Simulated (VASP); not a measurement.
OSZICAR of a VASP run on FeO (space group Fm-3m):

File OSZICAR:
```
       N       E                     dE             d eps       ncg     rms          rms(c)
DAV:   1     0.608637789302E+02    0.60864E+02   -0.65167E+03  6736   0.108E+03
DAV:   2    -0.136194813163E+02   -0.74483E+02   -0.64796E+02  6544   0.228E+02
DAV:   3    -0.176093361699E+02   -0.39899E+01   -0.39059E+01  7250   0.606E+01
DAV:   4    -0.176461840705E+02   -0.36848E-01   -0.36824E-01  6820   0.573E+00
DAV:   5    -0.176465465440E+02   -0.36247E-03   -0.36247E-03  7125   0.599E-01    0.163E+01
DAV:   6    -0.155407264917E+02    0.21058E+01   -0.19953E+01  7775   0.747E+01    0.185E+01
DAV:   7    -0.149736218572E+02    0.56710E+00   -0.34649E+00  7847   0.442E+01    0.953E+00
DAV:   8    -0.149744474502E+02   -0.82559E-03   -0.18768E-01  7316   0.592E+00    0.559E+00
DAV:   9    -0.149518701081E+02    0.22577E-01   -0.90926E-02  9852   0.584E+00    0.137E+00
DAV:  10    -0.149544563182E+02   -0.25862E-02   -0.21979E-02  8829   0.352E+00    0.219E-01
DAV:  11    -0.149543583322E+02    0.97986E-04   -0.42919E-03  9204   0.938E-01    0.889E-02
DAV:  12    -0.149543828701E+02   -0.24538E-04   -0.14272E-04  7273   0.150E-01    0.479E-02
DAV:  13    -0.149543976145E+02   -0.14744E-04   -0.46871E-05  8126   0.916E-02    0.185E-02
DAV:  14    -0.149543987749E+02   -0.11604E-05   -0.66683E-06  7752   0.303E-02    0.861E-03
DAV:  15    -0.149543980484E+02    0.72652E-06   -0.34074E-07  3165   0.966E-03
   1 F= -.14954398E+02 E0= -.14931388E+02  d E =-.460206E-01  mag=     3.9899
```

Q: Which electronic solver shows in the log?

A: It is blocked Davidson (ALGO = Normal, or the opening steps of other solvers). The INCAR had ALGO = Normal.

Q: How was spin treated?

A: Collinear spin (ISPIN = 2): the summary line carries one mag value, 3.99 μB in the cell.

Q: Can the final energy be trusted as converged?

A: The run converged. It stopped with EDIFF = 1E-6, NELM = 100 (PBE GGA, plane waves, VASP's PBE PAW potentials (set 64)).   The run has a spin-polarised start. With one Fe per cell, the order is ferromagnetic. Other spin orders were not tried in this run.

The structure comes from a computed database's FeO entry; how it stands against other phases isn't given here. The cell was not relaxed at this level. The run is one of a series of settings (KPOINTS 15×15×15 Γ-centred mesh against the base run), some of them coarse on purpose.
